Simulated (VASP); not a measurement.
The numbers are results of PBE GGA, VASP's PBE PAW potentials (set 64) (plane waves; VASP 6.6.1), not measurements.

VASP ran on this input.

### INCAR
```
ALGO = Normal
EDIFF = 1E-04
ENCUT = 300
GGA = PE
ISIF = 2
ISMEAR = -1
LASPH = .TRUE.
LCHARG = .FALSE.
LMAXMIX = 4
LREAL = .FALSE.
LWAVE = .FALSE.
NELM = 100
PREC = Accurate
SIGMA = 0.136
SYSTEM = SiRu
```

File POSCAR:
```
SiRu
4.7627490
  1.0000000000   0.0000000000   0.0000000000
  0.0000000000   1.0000000000   0.0000000000
  0.0000000000   0.0000000000   1.0000000000
Si Ru
4 4
Cart
  0.1624200000   0.3375800000   0.6624200000
  0.3375800000   0.6624200000   0.1624200000
  0.6624200000   0.1624200000   0.3375800000
  0.8375800000   0.8375800000   0.8375800000
  0.8705900000   0.6294100000   0.3705900000
  0.6294100000   0.3705900000   0.8705900000
  0.3705900000   0.8705900000   0.6294100000
  0.1294100000   0.1294100000   0.1294100000
```

KPOINTS:
```
Automatic mesh
0
Gamma
4 4 4
0.5 0.5 0.5
```

POTCAR, in this order: Si Ru_pv (PBE.64 set). Program: vasp_std.

Output

OSZICAR:
```
       N       E                     dE             d eps       ncg     rms          rms(c)
DAV:   1     0.501445752575E+03    0.50145E+03   -0.30787E+04   416   0.112E+03
DAV:   2    -0.397147912357E+02   -0.54116E+03   -0.52688E+03   380   0.377E+02
DAV:   3    -0.661648796168E+02   -0.26450E+02   -0.25938E+02   405   0.768E+01
DAV:   4    -0.667023484825E+02   -0.53747E+00   -0.53585E+00   408   0.101E+01
DAV:   5    -0.667137404523E+02   -0.11392E-01   -0.11383E-01   440   0.146E+00    0.299E+01
DAV:   6    -0.642743319254E+02    0.24394E+01   -0.22222E+01   386   0.262E+01    0.702E+00
DAV:   7    -0.638045406080E+02    0.46979E+00   -0.33548E+00   389   0.993E+00    0.701E+00
DAV:   8    -0.636961906253E+02    0.10835E+00   -0.41260E-01   368   0.351E+00    0.779E-01
DAV:   9    -0.636946564019E+02    0.15342E-02   -0.18385E-02   429   0.640E-01    0.480E-01
DAV:  10    -0.636941099743E+02    0.54643E-03   -0.27234E-03   392   0.334E-01    0.118E-01
DAV:  11    -0.636940695966E+02    0.40378E-04   -0.29836E-04   309   0.945E-02
   1 F= -.63694070E+02 E0= -.63597104E+02  d E =-.193932E+00
```

OUTCAR:
```
------------------------ aborting loop because EDIFF is reached ----------------------------------------
  FORCE on cell =-STRESS in cart. coord.  units (eV):
  Direction    XX          YY          ZZ          XY          YZ          ZX
  --------------------------------------------------------------------------------------
  Total       -2.8912577     -2.8912577     -2.8912577     -0.0000000     -0.0000000      0.0000000
  in kB      -42.8769909    -42.8769909    -42.8769909     -0.0000000     -0.0000000      0.0000000
  external PRESSURE =     -42.8769909 kB  Pullay stress =       0.0000000 kB
  volume of cell :      108.04
      direct lattice vectors                 reciprocal lattice vectors
     4.762749000  0.000000000  0.000000000     0.209962776  0.000000000  0.000000000
     0.000000000  4.762749000  0.000000000     0.000000000  0.209962776  0.000000000
     0.000000000  0.000000000  4.762749000     0.000000000  0.000000000  0.209962776
 POSITION                                       TOTAL-FORCE (eV/Angst)
 -----------------------------------------------------------------------------------
      0.77357      1.60781      3.15494        -0.003808      0.003808     -0.003808
      1.60781      3.15494      0.77357         0.003808     -0.003808     -0.003808
      3.15494      0.77357      1.60781        -0.003808     -0.003808      0.003808
      3.98918      3.98918      3.98918         0.003808      0.003808      0.003808
      4.14640      2.99772      1.76503         0.050714     -0.050714      0.050714
      2.99772      1.76503      4.14640        -0.050714      0.050714      0.050714
      1.76503      4.14640      2.99772         0.050714      0.050714     -0.050714
      0.61635      0.61635      0.61635        -0.050714     -0.050714     -0.050714
 -----------------------------------------------------------------------------------
    total drift:                                0.000002      0.000002     -0.000000
  FREE ENERGIE OF THE ION-ELECTRON SYSTEM (eV)
  ---------------------------------------------------
  free  energy   TOTEN  =       -63.6940695966 eV

  energy  without entropy=      -63.5001377908  energy(sigma->0) =      -63.59710369
```
(Selected blocks of OUTCAR.)

File OUTCAR:
```
 val. band max:       11.6429905872   @ k =   0.1250   0.1250   0.1250

 cond. band min:      11.9534940678   @ k =   0.3750   0.1250   0.1250


 Fermi energy:        11.7795015707

 k-point     1 :       0.1250    0.1250    0.1250
  band No.  band energies     occupation
      1     -31.1607      2.00000
      2     -31.1356      2.00000
      3     -31.1079      2.00000
      4     -30.9975      2.00000
      5     -30.9950      2.00000
      6     -30.9631      2.00000
      7     -30.9252      2.00000
      8     -30.8158      2.00000
      9     -30.8087      2.00000
     10     -30.7908      2.00000
     11     -30.7720      2.00000
     12     -30.7589      2.00000
     13      -0.1870      2.00000
     14       2.9043      2.00000
     15       3.3467      2.00000
     16       4.1502      2.00000
     17       5.7868      2.00000
     18       6.3635      2.00000
     19       6.7029      2.00000
     20       7.0135      2.00000
     21       7.2864      2.00000
     22       7.8389      2.00000
     23       7.8513      2.00000
     24       8.0989      2.00000
     25       8.2658      2.00000
     26       8.2787      2.00000
     27       8.3038      2.00000
     28       8.5023      2.00000
     29       9.0361      2.00000
     30       9.4881      2.00000
     31       9.8906      2.00000
     32      10.7370      1.99906
     33      10.9305      1.99612
     34      11.2451      1.96144
     35      11.2478      1.96068
     36      11.6430      1.46359
     37      12.2137      0.07890
     38      12.7090      0.00215
     39      13.1287      0.00010
     40      14.4122      0.00000
     41      14.4246      0.00000
     42      15.1352      0.00000
     43      15.5953      0.00000

 k-point     2 :       0.3750    0.1250    0.1250
  band No.  band energies     occupation
      1     -31.1613      2.00000
      2     -31.1463      2.00000
      3     -31.0737      2.00000
      4     -31.0279      2.00000
      5     -31.0034      2.00000
...
```

At this cut-off the stress carries a Pulay error, which pulls relaxed volumes low.

The structure comes from a computed database's SiRu entry; how it stands against other phases isn't given here. The cell was not relaxed at this level. The run is one of a series of settings (EDIFF = 1E-04, ISMEAR = -1, SIGMA = 0.136, KPOINTS 4×4×4 Γ-centred mesh shifted by (0.5, 0.5, 0.5) against the base run), some of them coarse on purpose.
